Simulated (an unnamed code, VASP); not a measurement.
# Zr17Ti32N32O34 (amorphous ZrO2 against TiN(100), 9.3 A): VASP beside the unnamed code, part 2 of 2

Aim: how closely do two programs agree when they are given the same cell, functional and k mesh? The structure shown is the start of the unnamed-code relaxation below; VASP solves that cell, so the two are compared at the walk's first step.

VASP 6.6.1 and the unnamed code.

So far: The starting structure; the unnamed code: relaxation, PBE.

## 3. VASP: single point, PBE, start cell

Level of this step: PBE, no spin polarisation; plane waves and PAW (Ti_sv, N, Zr_sv, O) (VASP).

The same cell, functional, mesh and smearing now go to VASP, with its own data sets.

Lines of VASP's logs that name or quote its potential files are left out.

Contents of INCAR:

```
SYSTEM = Zr17Ti32N32O34
PREC = Accurate
ENCUT = 520
EDIFF = 1E-06
NELM = 120
ISMEAR = -1
SIGMA = 0.1
LREAL = Auto
ALGO = Normal
GGA = PE
NBANDS = 560
LASPH = .TRUE.
LORBIT = 11
LWAVE = .FALSE.
LCHARG = .FALSE.
ISIF = 2
GGA_COMPAT = .FALSE.
KPAR = 4
```

Contents of POSCAR:

```
Zr17Ti32N32O34
1.0
    8.5000000000      0.0000000000      0.0000000000
    0.0000000000      8.5000000000      0.0000000000
    0.0000000000      0.0000000000     17.7288900000
Ti N Zr O
32 32 17 34
Direct
    0.9972235294      0.0000352941      0.1631687037
    0.9900470588      0.2620823529      0.0495124060
    0.2501176471      0.0048117647      0.0497493075
    0.2471058824      0.2506823529      0.1649116217
    0.0030823529      0.0079058824      0.4000081223
    0.9986352941      0.2499176471      0.2836274578
    0.2495647059      0.9985647059      0.2845073775
    0.2505411765      0.2447764706      0.4008316369
    0.9962823529      0.5020352941      0.1673088389
    0.9888235294      0.7459058824      0.0505728221
    0.2483411765      0.4978705882      0.0511481542
    0.2473058824      0.7502117647      0.1638004410
    0.9986235294      0.4929647059      0.4020274253
    0.0000117647      0.7499647059      0.2878183575
    0.2480117647      0.5001764706      0.2881793502
    0.2522352941      0.7523882353      0.4005214088
    0.4960470588      0.9992235294      0.1647706089
    0.4980705882      0.2549882353      0.0488186232
    0.7366352941      0.0001647059      0.0504092473
    0.7458470588      0.2511647059      0.1655095158
    0.5054235294      0.0035882353      0.4021176735
    0.4987294118      0.2490235294      0.2841407443
    0.7497058824      0.9994352941      0.2835879742
    0.7515058824      0.2408470588      0.4039000750
    0.4976000000      0.5013058824      0.1670211728
    0.5004705882      0.7479411765      0.0465680593
    0.7436941176      0.5001294118      0.0457783877
    0.7461647059      0.7484823529      0.1663725140
    0.4971058824      0.4905647059      0.4015874654
    0.4981294118      0.7486705882      0.2881906312
[... 79 atom lines left out ...]
    0.0993882353      0.3748705882      0.7907601660
    0.1356705882      0.0355764706      0.6593024154
    0.4367294118      0.1798352941      0.6481398441
    0.2886705882      0.7659647059      0.7930389325
    0.2554470588      0.7495411765      0.5310428346
    0.6405647059      0.6285058824      0.6332827379
```

Contents of KPOINTS:

```
Automatic mesh
0
Gamma
2 2 1
0 0 0
```

The projector-augmented-wave data sets are Ti_sv, N, Zr_sv and O (PBE family, release 64).

Started as:

```sh
mpirun -np 16 vasp_std
```

Numbers of over 12 decimals in the logs are rounded to 6 here.

Log:

```text
[banner, memory and clock lines left out]
running   16 mpi-ranks, on    1 nodes
[...]
|                                                                             |
|           W    W    AA    RRRRR   N    N  II  N    N   GGGG   !!!           |
|           W    W   A  A   R    R  NN   N  II  NN   N  G    G  !!!           |
|           W    W  A    A  R    R  N N  N  II  N N  N  G       !!!           |
|           W WW W  AAAAAA  RRRRR   N  N N  II  N  N N  G  GGG   !            |
|           WW  WW  A    A  R   R   N   NN  II  N   NN  G    G                |
|           W    W  A    A  R    R  N    N  II  N    N   GGGG   !!!           |
|                                                                             |
|     For optimal performance we recommend to set                             |
|       NCORE = 2 up to number-of-cores-per-socket                            |
|     NCORE specifies how many cores store one orbital (NPAR=cpu/NCORE).      |
|     This setting can greatly improve the performance of VASP for DFT.       |
|     The default, NCORE=1 might be grossly inefficient on modern             |
|     multi-core architectures or massively parallel machines. Do your        |
|     Unfortunately you need to use the default for GW and RPA                |
|     calculations (for HF NCORE is supported but not extensively tested      |
|     yet).                                                                   |
|                                                                             |

 LDA part: xc-table for (Slater+PW92), standard interpolation
 POSCAR, INCAR and KPOINTS ok, starting setup
[...]
entering main loop
       N       E                     dE             d eps       ncg     rms          rms(c)
DAV:   1     0.156691286765E+05    0.15669E+05   -0.45893E+05  4480   0.199E+03
DAV:   2     0.205740452193E+04   -0.13612E+05   -0.13072E+05  4480   0.638E+02
DAV:   3    -0.996098407317E+03   -0.30535E+04   -0.29191E+04  5648   0.266E+02
DAV:   4    -0.134554811148E+04   -0.34945E+03   -0.34677E+03  6368   0.906E+01
[...]
DAV:  25    -0.110333877795E+04    0.55479E-06   -0.41790E-05  6008   0.166E-02    0.991E-03
DAV:  26    -0.110333877946E+04   -0.15101E-05   -0.13208E-05  5744   0.962E-03    0.716E-03
DAV:  27    -0.110333877956E+04   -0.98924E-07   -0.57457E-06  4264   0.816E-03
   1 F= -.11033388E+04 E0= -.11027551E+04  d E =-.116740E+01
```

Parts of OUTCAR (step 3):

```text
  FREE ENERGIE OF THE ION-ELECTRON SYSTEM (eV)
  ---------------------------------------------------
  free  energy   TOTEN  =     -1103.3387795575 eV

  energy  without entropy=    -1102.1713801185  energy(sigma->0) =    -1102.75507984

[... 2 further parts left out ...]
[key lines of the parts left out:]
E-fermi :   9.5650
```

This run has no spin polarisation, so a moment on Ti, if there is one, isn't seen.

## 4. Comparison

Known differences besides the potentials themselves: the cutoff is 420 eV in the unnamed code and 520 eV in VASP (PREC = Accurate, projectors in real space). Total energies have different zeros and are not compared.

Forces on 10 of the 115 atoms, those with the largest forces and the largest differences (eV/Å; atoms numbered as in POSCAR):

| atom | unnamed code x, y, z | VASP x, y, z |
| --- | --- | --- |
| Zr69 | -0.025, 0.338, 0.917 | -0.022, 0.335, 0.920 |
| Zr74 | 0.357, -0.024, -1.151 | 0.348, -0.039, -1.155 |
| Zr75 | 0.071, 0.168, 0.099 | 0.089, 0.161, 0.059 |
| Zr76 | -0.099, 0.030, 0.967 | -0.100, 0.030, 0.971 |
| O85 | 0.484, -0.421, -0.910 | 0.462, -0.392, -0.916 |
| O92 | -0.174, -0.223, -0.916 | -0.168, -0.227, -0.923 |
| O95 | 0.197, -0.271, -0.341 | 0.176, -0.241, -0.348 |
| O103 | -0.029, 0.143, -1.022 | -0.021, 0.142, -1.006 |
| O104 | -0.080, 0.295, 0.188 | -0.050, 0.263, 0.173 |
| O108 | -0.386, -0.180, 0.838 | -0.360, -0.164, 0.842 |

The forces differ by 9.7 meV/Å r.m.s., which is 3.7 % of the r.m.s. force of 0.265 eV/Å (both taken over all components).

## 5. What came out

| Quantity | Value |
| --- | --- |
| r.m.s. force difference (single point, PBE, start cell) | 3.7 % of the r.m.s. force |

The r.m.s. force difference is 3.7 % of the r.m.s. force (single point, PBE, start cell), beyond the 3 % picked in this series as the mark of a large difference. VASP runs on this material, other cells and data sets included, that failed, so that no pair exists: single point, PBE (timeout). Such differences can come from data sets, numerical settings and the points named under the comparisons, not from the functional's error against experiment.

[Lines on the potential files, build, host, timing and source positions are cut from VASP's logs without a mark.]

[Logs are printed without paths, hosts, clocks, repeated set-up lines and the standing remarks that a program may print on its own settings, such as how far it seeks lower states.]

[Hosts, paths, dates, database ids (printed as entryN), source tags and the programs' standing remarks are cut or masked in the printed files.]

[VASP runs that did not converge can be left out without a line of their own.]
